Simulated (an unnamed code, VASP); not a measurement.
# Cross-check of BaO between VASP and the unnamed code

One calculation is typed for both programs; each brings its own data sets. How far apart do they land? The cell is generated by rule, not measured, and may not be a known phase. The structure shown is the end of the unnamed-code relaxation below.

Calculated with the unnamed code; plane waves, with VASP 6.6.1 beside it; LDA.

The structure was built from a prototype and need not be the compound's stable phase.

### Step 1. The starting structure

It takes space group I4/mmm (No. 139, tetragonal). The conventional cell has a = 3.967 Å, b = 3.967 Å, c = 5.324 Å, α = 90.00°, β = 90.00°, γ = 90.00°. O has 6 Ba at 2.66 to 2.81 Å nearest. Nearest to Ba lie 6 O at 2.66 to 2.81 Å. Farther neighbours and most contacts between anions are not listed.

### Step 2. The unnamed code: relaxation, LDA

The unnamed code runs on its default PAW (the set named soft_2) files.

This run makes the geometry at which the two programs are then compared.

File input.yaml:

```yaml
crystal:
  lattice:
    - [3.967, 0.0, 0.0]
    - [0.0, 3.967, 0.0]
    - [0.0, 0.0, 5.5928703586]
  atoms:
    - { symbol: O, position: [0.0, 0.0, 0.0] }
    - { symbol: Ba, position: [0.5, 0.5, 0.0] }
    - { symbol: O, position: [0.5, 0.5, 0.5] }
    - { symbol: Ba, position: [0.0, 0.0, 0.5] }
kpoints:
  mp_grid: { grid: [6, 6, 4] }
scf:
  occupations: { method: fixed }
  max_iter: 120
hamiltonian:
  xc: lda
output: {}
relax:
  f_tol: 0.01
  max_steps: 40
  cell: { fix: [a, b, angles] }
```

Started as:

```
$ dft run input.yaml --threads 8 --pin off --max-ram 20480MiB --backend cpu --events-out ev --progress --plain --runs-dir out
```

Numbers of over 12 decimals in the logs are rounded to 6 here.

The log of the run:

```text
Engine: dft, aarch64-unknown-linux-gnu
Pseudopotentials: kind: paw
Pseudopotential: O, paw, valence charge 6, recommended cutoff 420 eV (normal), O.paw
Pseudopotential: Ba, paw, valence charge 10, recommended cutoff 420 eV (normal), Ba.paw
Functional definition: SPW92
  exchange = slater_x
  correlation = pw_c
Crystal: 4 atoms, lattice volume = 88.015 Å³
Basis set: ecut = 420 eV, 1715 PW (Γ)
Bands: 20, of which v1, the nominal top of the filled ones, is band 16 counted from 1 (15 counted from 0)
Symmetry: 32 space group operations
Space group: I4/mmm (ITA 139), of the structure as read, at distance tolerance 4.4e-5 Å
k-points: 30 of 144
Non-local potential: O, projectors of the file, l = 0: 2, l = 1: 2, l = 2: 1
Non-local potential: Ba, projectors of the file, l = 0: 3, l = 1: 2, l = 2: 2, l = 3: 2
PAW form: soft (Blöchl's): semilocal exchange-correlation on the pseudo side does not see the compensation charge
PAW frozen core: O, regenerated for the run's functional, and the local potential with it (the file was generated under x = pbe(κ = 0.804, μ = 0.219515), c = pbe(β = 0.066725))
PAW frozen core: Ba, regenerated for the run's functional, and the local potential with it (the file was generated under x = pbe(κ = 0.804, μ = 0.219515), c = pbe(β = 0.066725))
PAW one-centre angular grid: O, 110 points (default); XC on 64 Gauss nodes
PAW one-centre angular grid: Ba, 194 points (default); XC on 64 Gauss nodes
Initial density: superposition of atomic densities (neutral atoms: chi_scale 0, normalization atom), corrected by the library's trained network
Initial wavefunctions: pseudopotential atomic-orbital guess
Functional: x = slater, c = lda
SCF iter   1: F=—  HF=-12675.077693 eV  |F-HF|=—  |Δ(HF+E_count)|=         —  Δρ=1.51e-2  dr2=2.23e-1  ethr=1.77e-3  ⟨swp⟩=4.8  Hψ=2753  notcnv=0  defer=54
preconditioner: auto → Resta (q_TF=auto, 2.305 Å⁻¹)  ε∞=4.2  [insulator: Δε(μ)=1.746 eV  Ē_g=11.665 eV  n_scr=20 (ndim 8)  ℏωp=20.9 eV  f_vac=0.000  ε∞_Penn≈4.2]
SCF iter   2: F=—  HF=-12675.043299 eV  |F-HF|=—  |Δ(HF+E_count)|=   3.44e-2  Δρ=9.30e-3  dr2=5.06e-2  ethr=6.96e-4  ⟨swp⟩=2.1  Hψ=1250  notcnv=0  defer=54
SCF iter   3: F=—  HF=-12675.032486 eV  |F-HF|=—  |Δ(HF+E_count)|=   1.08e-2  Δρ=1.87e-3  dr2=2.02e-3  ethr=1.58e-4  ⟨swp⟩=2.0  Hψ=925  notcnv=0  defer=54
SCF iter   4: F=—  HF=-12675.031943 eV  |F-HF|=—  |Δ(HF+E_count)|=   5.43e-4  Δρ=2.26e-4  dr2=3.95e-5  ethr=6.31e-6  ⟨swp⟩=2.6  Hψ=934  notcnv=0  defer=56
SCF iter   5: F=—  HF=-12675.031944 eV  |F-HF|=—  |Δ(HF+E_count)|=   1.26e-6  Δρ=5.30e-5  dr2=1.96e-6  ethr=1.24e-7  ⟨swp⟩=2.2  Hψ=1050  notcnv=0  defer=34
SCF iter   6: F=-12675.031944 eV  HF=-12675.031944 eV  |F-HF|=1.73e-8  |Δ(HF+E_count)|=   3.89e-7  Δρ=4.90e-6  dr2=1.55e-8  ethr=3.13e-10  ⟨swp⟩=3.9  Hψ=2530  notcnv=0
SCF 1 converged in 6 iterations: F = -12675.031944 eV  dr2 = 1.55e-8
  greatest PAW one-centre occupation: 0.956 electrons in one spin orbital (limit 2), on the Ba atom at site 3 (counted from 0), in its partial waves of l = 0
relax step   1: F+E_penalty+E_count = -12675.03194449 eV  Δ(F+E_penalty+E_count) = +0.000e0 eV  max|allowed force component| = 7.470e-30 eV/Å  Δτ_max = 0.0000 Å  P = -6.430 GPa  Ω = 88.015 Å³  fix = [a, b, alpha, beta, gamma]  reactions: a -6.486, b -6.486 GPa  (6 SCF iters, dr2 threshold 1.00e-7 eV, accepted)
[...]
relax step   4: F+E_penalty+E_count = -12675.13129644 eV  Δ(F+E_penalty+E_count) = -1.527e-4 eV  max|allowed force component| = 1.627e-30 eV/Å  Δτ_max = 0.0000 Å  P = -2.916 GPa  Ω = 83.893 Å³  energy of the carried Pulay correction = +9.922e-3 eV  fix = [a, b, alpha, beta, gamma]  reactions: a -4.373, b -4.373 GPa  (4 SCF iters, dr2 threshold 3.10e-8 eV, accepted)
[...]
relax step   5: F+E_penalty+E_count = -12675.12455231 eV  Δ(F+E_penalty+E_count) = +6.744e-3 eV  max|allowed force component| = 2.736e-30 eV/Å  Δτ_max = 0.0000 Å  P = -3.057 GPa  Ω = 83.893 Å³  fix = [a, b, alpha, beta, gamma]  reactions: a -4.468, b -4.468 GPa  stress off target by 2.35e-1 GPa on what of the cell is left free  SCF on the basis re-selected at this cell (its energy is not comparable with the rows above)  (6 SCF iters)
[...]
relax step   6: F+E_penalty+E_count = -12675.12492163 eV  Δ(F+E_penalty+E_count) = -3.693e-4 eV  max|allowed force component| = 3.895e-30 eV/Å  Δτ_max = 0.0000 Å  P = -2.933 GPa  Ω = 83.777 Å³  energy of the carried Pulay correction = +2.862e-4 eV  fix = [a, b, alpha, beta, gamma]  reactions: a -4.402, b -4.402 GPa  (4 SCF iters, dr2 threshold 1.38e-7 eV, accepted)
[...]
relax step   7: F+E_penalty+E_count = -12675.12465843 eV  Δ(F+E_penalty+E_count) = +2.632e-4 eV  max|allowed force component| = 3.593e-30 eV/Å  Δτ_max = 0.0000 Å  P = -2.936 GPa  Ω = 83.777 Å³  fix = [a, b, alpha, beta, gamma]  reactions: a -4.404, b -4.404 GPa  stress off target by 1.76e-3 GPa on what of the cell is left free  SCF on the basis re-selected at this cell (its energy is not comparable with the rows above)  (6 SCF iters)
basis re-selected at this cell: Δ(F+E_penalty+E_count) = +2.632e-4 eV, ΔP = -0.004 GPa vs the last step (what re-selecting the basis moved, of the pressure what is left beyond the Pulay correction that the steps carried, after the strain that the cell walked since its last selection, with what the two solves' SCF thresholds leave and, on support functions, any second-order correction that the steps lacked; it is no m [...]
SCF converged after 6 iterations
Free energy (F): -12675.124658 eV
Harris-Foulkes:  -12675.124658 eV  (|F-HF|=1.09e-11)
Internal energy: -12675.124658 eV  (E = F + TS)
E sigma→0 (E₀):  -12675.124658 eV
Fermi energy:    8.626523 eV
--- Per-component energies (eV) ---
  E_band       = -33.683155
  E_kinetic    = 687.643281
  E_local      = -1119.126725  (includes V_loc(G=0)·N_el)
  E_nonlocal   = 220.094814
  E_hartree    = 394.992000
  E_xc         = -482.271637
  E_vxc        = -462.673536  (∫ρ·V_xc dr)
  E_paw        = -10408.650253  (= ΣΔE_a)
  E_vpaw       = -149.610013  (= ΣTr[D̂ρ^β])
  E_aug_tail   = 0.004890  (compensation charges beyond the density's cutoff)
  E_ewald      = -1968.569903
  E_core_change = 0.758874  (= ΣΔE_core)
  E_smearing   = -0.000000  (= −TS)
  E_closure    = 0.000000  (closes the sum)
  Σ components = -12675.124658   (vs F -12675.124658, Δ=0.00e0)
--- Forces (eV/Å), atoms counted from 1 ---
  atom   1  O      0.00000000     0.00000000     0.00000000
  atom   2  Ba    -0.00000000     0.00000000     0.00000000
  atom   3  O      0.00000000     0.00000000     0.00000000
  atom   4  Ba     0.00000000     0.00000000     0.00000000
  max |Σ_I F_I| component: 1.20e-29 eV/Å
--- Stress (GPa, compression-positive) ---
       -4.403566       0.000000       0.000000
        0.000000      -4.403566       0.000000
        0.000000       0.000000      -0.001762
  P = ⅓ Tr σ = -2.9363 GPa (-29.363 kbar)
--- Relaxed structure (5 steps of the walk, 5 accepted, 2 SCFs on fresh bases) ---
  F+E_penalty+E_count = -12675.12465843 eV   max|allowed force component| = 3.593e-30 eV/Å   (the final SCF, on the basis selected at the relaxed cell)
  cell:  # Å, volume = 83.7770 Å³
    - [3.967, 0, 0.0]
    - [0, 3.967, 0.0]
    - [0.0, 0.0, 5.323538]
  atoms:
    - { symbol: O, position: [0, 0, 0] }
    - { symbol: Ba, position: [0.5, 0.5, 0] }
    - { symbol: O, position: [0.5, 0.5, 0.5] }
    - { symbol: Ba, position: [0, 0, 0.5] }
```

Wall time 2.4 s (8 threads of Arm Neoverse V2, shared host); peak memory 0.44 GiB.

The column dr2 measures how far the density is from self-consistency, as an energy; F and HF (Harris–Foulkes) agree once it is small.

### Step 3. VASP: single point, LDA

The same cell, functional (in two slightly different forms) and mesh now go to VASP, with its own data sets.

Lines of VASP's logs that name or quote its potential files are left out.

File INCAR:

```
PREC = Accurate
ENCUT = 520
EDIFF = 1E-7
ISMEAR = 0
SIGMA = 0.01
LREAL = False
LASPH = True
NELM = 80
ALGO = Normal
ISIF = 2
LWAVE = False
LCHARG = True
GGA = CA
LELF = True
LVHAR = True
NBANDS = 24
```

File POSCAR:

```
BaO
1.0
    3.9670000000      0.0000000000      0.0000000000
    0.0000000000      3.9670000000      0.0000000000
    0.0000000000      0.0000000000      5.3235381057
O Ba
2 2
Direct
    0.0000000000      0.0000000000      0.0000000000
    0.5000000000      0.5000000000      0.5000000000
    0.5000000000      0.5000000000      0.0000000000
    0.0000000000      0.0000000000      0.5000000000
```

File KPOINTS:

```
Automatic mesh
0
Gamma
  6 6 4
```

Potentials, in the order of the species: O and Ba_sv (LDA family, release 64).

Started as:

```
$ mpirun -np 1 vasp_std > vasp.out
```

The log of the run:

```text
[banner, memory and clock lines left out]
POSCAR found type information on POSCAR O Ba
 POSCAR found :  2 types and       4 ions
 LDA part: xc-table for (Slater(with rela. corr.)+CA(PZ))
 , standard interpolation
 POSCAR, INCAR and KPOINTS ok, starting setup
 FFT: planning ... GRIDC
 FFT: planning ... GRID_SOFT
 FFT: planning ... GRID
 WAVECAR not read
 entering main loop
N       E                     dE             d eps       ncg     rms          rms(c)
DAV:   1     0.179634327892E+03    0.17963E+03   -0.15046E+04  1440   0.121E+03
DAV:   2    -0.214590505276E+02   -0.20109E+03   -0.18615E+03  2208   0.246E+02
DAV:   3    -0.311538308553E+02   -0.96948E+01   -0.95918E+01  1888   0.545E+01
DAV:   4    -0.313578458793E+02   -0.20402E+00   -0.20394E+00  2040   0.674E+00
DAV:   5    -0.313598385249E+02   -0.19926E-02   -0.19924E-02  1880   0.594E-01    0.135E+01
DAV:   6    -0.266875604063E+02    0.46723E+01   -0.25631E+01  1664   0.273E+01    0.927E+00
DAV:   7    -0.262708180571E+02    0.41674E+00   -0.25728E+00  1704   0.871E+00    0.333E+00
DAV:   8    -0.261648566702E+02    0.10596E+00   -0.28815E-01  1576   0.345E+00    0.109E+00
DAV:   9    -0.261623479002E+02    0.25088E-02   -0.19543E-02  2272   0.759E-01    0.328E-01
DAV:  10    -0.261629377907E+02   -0.58989E-03   -0.29658E-03  1672   0.354E-01    0.109E-01
DAV:  11    -0.261625997141E+02    0.33808E-03   -0.91197E-04  1768   0.178E-01    0.179E-02
DAV:  12    -0.261626053327E+02   -0.56186E-05   -0.54749E-05  1624   0.441E-02    0.138E-02
DAV:  13    -0.261626028206E+02    0.25122E-05   -0.15468E-05  2048   0.229E-02    0.356E-03
DAV:  14    -0.261626030472E+02   -0.22667E-06   -0.17857E-06  1792   0.681E-03    0.336E-03
DAV:  15    -0.261626029728E+02    0.74484E-07   -0.30398E-07  1384   0.324E-03
   1 F= -.26162603E+02 E0= -.26162603E+02  d E =-.105756E-28
```

From OUTCAR (step 3):

```text
 ion  position               nearest neighbor table
   1  0.000  0.000  0.000-   4 2.66   4 2.66   3 2.81   3 2.81   3 2.81   3 2.81
   2  0.500  0.500  0.500-   3 2.66   3 2.66   4 2.81   4 2.81   4 2.81   4 2.81
   3  0.500  0.500  0.000-   2 2.66   2 2.66   1 2.81   1 2.81   1 2.81   1 2.81   4 3.87   4 3.87
                             4 3.87   4 3.87   4 3.87   4 3.87   4 3.87   4 3.87
   4  0.000  0.000  0.500-   1 2.66   1 2.66   2 2.81   2 2.81   2 2.81   2 2.81   3 3.87   3 3.87
                             3 3.87   3 3.87   3 3.87   3 3.87   3 3.87   3 3.87

   2 primitive cells build up your supercell.

   2 primitive cells build up your supercell.

----------------------------------------------------------------------------------------

  volume of cell :      41.8885

  direct lattice vectors                    reciprocal lattice vectors
    -1.983500000 -1.983500000 -2.661769053    -0.000000000 -0.252079657 -0.187844997
     1.983500000  1.983500000 -2.661769053     0.252079657  0.000000000 -0.187844997
     1.983500000 -1.983500000  2.661769053     0.252079657 -0.252079657  0.000000000

 Following reciprocal coordinates:
            Coordinates               Weight
  0.000000  0.000000  0.000000      1.000000
  0.166667  0.000000  0.000000      4.000000
  0.333333  0.000000  0.000000      4.000000
  0.500000  0.000000  0.000000      2.000000
  0.166667  0.166667  0.000000      4.000000
  0.333333  0.166667  0.000000      8.000000
[...]
10      -8.6889      2.00000
     11       0.0429      2.00000
     12       0.0489      2.00000
     13       0.6024      2.00000
     14       0.7722      2.00000
     15       0.8518      2.00000
     16       0.9357      2.00000
     17       5.4495      0.00000
     18       6.2050      0.00000
     19       6.7188      0.00000
     20       7.4065      0.00000
     21       8.4975      0.00000
     22       8.5674      0.00000
     23       9.2788      0.00000
     24       9.9984      0.00000

 k-point    17 :       0.5000    0.1667    0.2500
  band No.  band energies     occupation
      1     -23.8122      2.00000
      2     -23.8122      2.00000
      3     -13.7207      2.00000
      4     -13.7207      2.00000
      5      -9.2741      2.00000
      6      -9.2741      2.00000
      7      -8.9331      2.00000
      8      -8.9331      2.00000
      9      -8.8442      2.00000
     10      -8.8442      2.00000
     11       0.1358      2.00000
     12       0.1358      2.00000
     13       0.4487      2.00000
     14       0.4487      2.00000
     15       0.7394      2.00000
     16       0.7394      2.00000
     17       5.7486      0.00000
     18       5.7486      0.00000
     19       7.6259      0.00000
     20       7.6259      0.00000
     21       9.2779      0.00000
     22       9.2779      0.00000
     23       9.6287      0.00000
     24       9.6287      0.00000

 k-point    18 :       0.3333    0.3333    0.2500
  band No.  band energies     occupation
      1     -23.8326      2.00000
      2     -23.7603      2.00000
      3     -13.6069      2.00000
      4     -13.5699      2.00000
      5      -9.8722      2.00000
      6      -9.4019      2.00000
      7      -9.1488      2.00000
      8      -9.0583      2.00000
      9      -8.9030      2.00000
     10      -8.7537      2.00000
     11       0.3348      2.00000
     12       0.5168      2.00000
     13       0.7485      2.00000
     14       0.8630      2.00000
     15       1.1074      2.00000
     16       1.3140      2.00000
     17       4.7626      0.00000
     18       5.4643      0.00000
     19       7.4778      0.00000
     20       7.7222      0.00000
     21       8.8366      0.00000
     22       8.8649      0.00000
     23       9.5362      0.00000
     24      10.3202      0.00000

 k-point    19 :       0.5000    0.3333    0.2500
  band No.  band energies     occupation
      1     -23.7785      2.00000
      2     -23.7785      2.00000
      3     -13.5539      2.00000
      4     -13.5539      2.00000
      5      -9.8215      2.00000
      6      -9.8215      2.00000
      7      -9.1299      2.00000
      8      -9.1299      2.00000
      9      -8.8841      2.00000
     10      -8.8841      2.00000
     11       0.7557      2.00000
     12       0.7557      2.00000
     13       0.9233      2.00000
     14       0.9233      2.00000
     15       1.0965      2.00000
     16       1.0965      2.00000
     17       4.7620      0.00000
     18       4.7620      0.00000
     19       8.2492      0.00000
     20       8.2492      0.00000
     21       8.6902      0.00000
     22       8.6902      0.00000
     23      10.2767      0.00000
     24      10.2767      0.00000

 [... further k-points ...]

------------------------ aborting loop because EDIFF is reached ----------------------------------------

  FORCE on cell =-STRESS in cart. coord.  units (eV):
  Direction    XX          YY          ZZ          XY          YZ          ZX
  --------------------------------------------------------------------------------------
  augment    -1.94893    -1.94893    -1.63682     0.00000    -0.00000     0.00000
  -------------------------------------------------------------------------------------
  Total       -1.5127671     -1.5127671      1.5545293      0.0000000     -0.0000000     -0.0000000
  in kB      -28.9306304    -28.9306304     29.7293024      0.0000000     -0.0000000     -0.0000000
  external PRESSURE =      -9.3773194 kB  Pullay stress =       0.0000000 kB

 VOLUME and BASIS-vectors are now :
 -----------------------------------------------------------------------------
  energy-cutoff  :      520.00
  volume of cell :       83.78
      direct lattice vectors                 reciprocal lattice vectors
     3.967000000  0.000000000  0.000000000     0.252079657  0.000000000  0.000000000
     0.000000000  3.967000000  0.000000000     0.000000000  0.252079657  0.000000000
     0.000000000  0.000000000  5.323538106     0.000000000  0.000000000  0.187844997

 POSITION                                       TOTAL-FORCE (eV/Angst)
 -----------------------------------------------------------------------------------
      0.00000      0.00000      0.00000        -0.000000     -0.000000      0.000000
      1.98350      1.98350      2.66177         0.000000      0.000000     -0.000000
      1.98350      1.98350      0.00000        -0.000000     -0.000000      0.000000
      0.00000      0.00000      2.66177        -0.000000     -0.000000      0.000000
 -----------------------------------------------------------------------------------
    total drift:                                0.000000      0.000000      0.000000

  FREE ENERGIE OF THE ION-ELECTRON SYSTEM (eV)
  ---------------------------------------------------
  free  energy   TOTEN  =       -26.1626029728 eV

  energy  without entropy=      -26.1626029728  energy(sigma->0) =      -26.16260297

[... 5 further parts left out ...]
```

The run ends at a pressure of -0.94 GPa.

### Step 4. Comparison

Known differences besides the potentials themselves: the two LDA forms differ slightly; fixed occupations in the unnamed code, narrow Gaussian smearing in VASP; the cutoff is 420 eV in the unnamed code and 520 eV in VASP; VASP's log shows a relativistic correction to its local exchange, the unnamed code's none; the unnamed code's pressure holds a Pulay correction, VASP's none. Total energies have different zeros and are not compared.

Compared:

```tsv
quantity	unnamed code	VASP	difference
pressure (GPa)	-2.94	-0.94	-2.00
gap on the k mesh (eV)	1.503	1.406	+0.097
```

A gap on the mesh is an upper bound, since the band edges may lie between its points.

### Step 5. Summary of results

- difference in pressure (single point, LDA): -2.0 GPa
- difference in gap on the k mesh (single point, LDA): 0.097 eV

What this shows: The difference in pressure is -2.0 GPa (single point, LDA), beyond the 1 GPa picked in this series as the mark of a large difference. By the marks of this series, far apart in the single point, LDA pair: the difference in pressure, -2.0 GPa and the difference in gap on the k mesh, 0.097 eV. What causes the difference of the single point, LDA pair stays open here. 1 further pair of this series is not shown here. How closely two codes agree says nothing of how well the functional describes the real material.

[Lines on the potential files, build, host, timing and source positions are cut from VASP's logs without a mark.]

[Logs are printed without paths, hosts, clocks, repeated set-up lines and the standing remarks that a program may print on its own settings, such as how far it seeks lower states.]

[Hosts, paths, dates, database ids (printed as entryN), source tags and the programs' standing remarks are cut or masked in the printed files.]

[VASP runs that did not converge can be left out without a line of their own.]
